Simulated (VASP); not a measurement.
Given:

```
CELL_PARAMETERS angstrom
      0.00000     2.44888     2.44888
      2.44888     0.00000     2.44888
      2.44888     2.44888     0.00000
ATOMIC_POSITIONS crystal
  Eu 0.00000 0.00000 0.00000
  O  0.50000 0.50000 0.50000
```

The numbers are results of PBEsol GGA, VASP's PBE PAW potentials (set 64) (plane waves; VASP), not measurements. Run with 600 eV cut-off, 8×8×8 Γ-centred mesh, Gaussian smearing of 0.050 eV, potentials Eu_2 O.

The 4f electrons are frozen in the core of the lanthanide potential, so 4f levels, which can set the real gap, and their magnetism are missing. The cell is also clearly smaller than that of real EuO, so the stresses and gaps are those of this model, not a guide to the real crystal's values.

Each row applies one change to this cell, which was relaxed at other settings and keeps the small stress of the first row; at a fixed cut-off the stress holds a Pulay part, so it need not integrate to ΔE exactly. Stress is in GPa, positive when the cell is compressed; gaps are those on the k-mesh, and 0.00 means metallic.

```
change                                    ΔE (meV/atom)    σxx    σyy    σzz  largest shear component, with its sign (GPa)  gap (eV)
----------------------------------------  -------------  -----  -----  -----  --------------------------------------------  --------
none                                                0.0  -0.12  -0.12  -0.12                                          0.00      2.46
uniaxial strain of +4.0 % along x                  17.0  -8.77  -1.96  -1.96                                          0.00      2.42
shear strain γ_yz = -1.0 %                          0.3  -0.15  -0.21  -0.21                                          0.44      2.46
uniaxial strain of +3.0 % along x                   9.9  -7.04  -1.54  -1.54                                          0.00      2.43
uniaxial strain of +1.5 % along z                   2.6  -0.85  -0.85  -3.93                                          0.00      2.44
biaxial strain of -0.5 % in the xy plane            0.9   1.61   1.61   0.40                                          0.00      2.41
biaxial strain of +1.5 % in the xy plane            6.2  -4.58  -4.58  -1.59                                          0.00      2.44
```

Failed runs are left out, and for metals the shear rows, which the mesh's noise covers.

The compound is EuO in the rock salt structure.
